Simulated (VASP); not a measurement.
Input for VASP

KPOINTS:
```
Automatic mesh
0
Gamma
5 5 5
0 0 0
```

INCAR:
```
SYSTEM = KBr
PREC = Accurate
ENCUT = 400
EDIFF = 1E-6
NELM = 40
ALGO = Normal
LREAL = .FALSE.
LASPH = .TRUE.
ISMEAR = 0
SIGMA = 0.05
GGA = PE
LMAXMIX = 4
LWAVE = .FALSE.
LCHARG = .FALSE.
ISIF = 2
```

File POSCAR:
```
KBr
1
    0.0000000000     3.3660000000     3.3660000000
    3.3660000000     0.0000000000     3.3660000000
    3.3660000000     3.3660000000     0.0000000000
K Br
1 2
Direct
  0.0000000000   0.0000000000   0.0000000000
  0.5000000000   0.5000000000   0.5000000000
  0.5200000000   0.5200000000   0.5200000000
```

POTCAR, in this order: K_sv Br (PBE.64 set). Program: vasp_std.

Problem. What happens when VASP runs on this input?

Solution. There is a fault: one atom is typed twice, on or next to the same site. The run ends without an error.

### standard output
```
 POSCAR found type information on POSCAR K Br
 POSCAR found :  2 types and       3 ions
 Reading from existing POTCAR
 Reading from existing POTCAR
 LDA part: xc-table for (Slater+PW92), standard interpolation

 -----------------------------------------------------------------------------
|                                                                             |
|           W    W    AA    RRRRR   N    N  II  N    N   GGGG   !!!           |
|           W    W   A  A   R    R  NN   N  II  NN   N  G    G  !!!           |
|           W    W  A    A  R    R  N N  N  II  N N  N  G       !!!           |
|           W WW W  AAAAAA  RRRRR   N  N N  II  N  N N  G  GGG   !            |
|           WW  WW  A    A  R   R   N   NN  II  N   NN  G    G                |
|           W    W  A    A  R    R  N    N  II  N    N   GGGG   !!!           |
|                                                                             |
|     The distance between some ions is very small. Please check the          |
|     nearest-neighbor list in the OUTCAR file.                               |
|     I HOPE YOU KNOW WHAT YOU ARE DOING!                                     |
|                                                                             |
 -----------------------------------------------------------------------------

 POSCAR, INCAR and KPOINTS ok, starting setup
 WAVECAR not read
 entering main loop
       N       E                     dE             d eps       ncg     rms          rms(c)
DAV:   1     0.258413715166E+04    0.25841E+04   -0.92724E+03   570   0.110E+03
DAV:   2     0.242190312555E+04   -0.16223E+03   -0.15949E+03   870   0.290E+02
DAV:   3     0.240452309024E+04   -0.17380E+02   -0.17194E+02   731   0.875E+01
DAV:   4     0.240391646928E+04   -0.60662E+00   -0.59570E+00  1056   0.165E+01
DAV:   5     0.240390263448E+04   -0.13835E-01   -0.13827E-01   794   0.159E+00    0.800E+02
DAV:   6     0.241437961341E+04    0.10477E+02   -0.15090E+01   703   0.213E+01    0.433E+02
DAV:   7     0.241848551249E+04    0.41059E+01   -0.13102E+01   591   0.163E+01    0.694E+01
DAV:   8     0.241916073057E+04    0.67522E+00   -0.16848E+00   619   0.759E+00    0.757E+00
DAV:   9     0.241916177596E+04    0.10454E-02   -0.52333E-01   760   0.281E+00    0.429E+00
DAV:  10     0.241915357162E+04   -0.82043E-02   -0.38035E-01   745   0.196E+00    0.416E+00
DAV:  11     0.241916767244E+04    0.14101E-01   -0.46993E-02   668   0.798E-01    0.361E+00
DAV:  12     0.241916944768E+04    0.17752E-02   -0.83814E-03   829   0.429E-01    0.145E+00
DAV:  13     0.241916960404E+04    0.15637E-03   -0.22696E-03   794   0.239E-01    0.705E-01
DAV:  14     0.241916957001E+04   -0.34037E-04   -0.90481E-05   809   0.659E-02    0.164E-01
DAV:  15     0.241916957621E+04    0.62072E-05   -0.70076E-05   778   0.350E-02    0.151E-01
DAV:  16     0.241916957622E+04    0.56170E-08   -0.44587E-06   628   0.144E-02
   1 F= 0.24191696E+04 E0= 0.24191794E+04  d E =-.196148E-01
```

OUTCAR:
```
------------------------ aborting loop because EDIFF is reached ----------------------------------------
  FORCE on cell =-STRESS in cart. coord.  units (eV):
  Direction    XX          YY          ZZ          XY          YZ          ZX
  --------------------------------------------------------------------------------------
  Total      998.4897902    998.4897902    998.4897902   1001.1118169   1001.1118169   1001.1118169
  in kB    20974.0297791  20974.0297791  20974.0297791  21029.1074229  21029.1074229  21029.1074229
  external PRESSURE =   20974.0297791 kB  Pullay stress =       0.0000000 kB
  volume of cell :       76.27
      direct lattice vectors                 reciprocal lattice vectors
     0.000000000  3.366000000  3.366000000    -0.148544266  0.148544266  0.148544266
     3.366000000  0.000000000  3.366000000     0.148544266 -0.148544266  0.148544266
     3.366000000  3.366000000  0.000000000     0.148544266  0.148544266 -0.148544266
 POSITION                                       TOTAL-FORCE (eV/Angst)
 -----------------------------------------------------------------------------------
      0.00000      0.00000      0.00000         0.127598      0.127598      0.127598
      3.36600      3.36600      3.36600     -7434.514701  -7434.514701  -7434.514701
      3.50064      3.50064      3.50064      7434.387103   7434.387103   7434.387103
 -----------------------------------------------------------------------------------
    total drift:                               -0.055124     -0.055124     -0.055124
  FREE ENERGIE OF THE ION-ELECTRON SYSTEM (eV)
  ---------------------------------------------------
  free  energy   TOTEN  =      2419.1695762204 eV

  energy  without entropy=     2419.1891910648  energy(sigma->0) =     2419.17938364
```
(Selected blocks of OUTCAR.)

To mend it, correct POSCAR.
File POSCAR:
```
KBr
1
    0.0000000000     3.3660000000     3.3660000000
    3.3660000000     0.0000000000     3.3660000000
    3.3660000000     3.3660000000     0.0000000000
K Br
1 1
Direct
  0.0000000000   0.0000000000   0.0000000000
  0.5000000000   0.5000000000   0.5000000000
```
The mended run (PBE GGA, plane waves, VASP's PBE PAW potentials (set 64)) converges, and its OSZICAR ends with
```
   1 F= -.62230213E+01 E0= -.62230213E+01  d E =-.152950E-15
```

The electron count is odd and the run is not spin-polarised, which forces a metal.
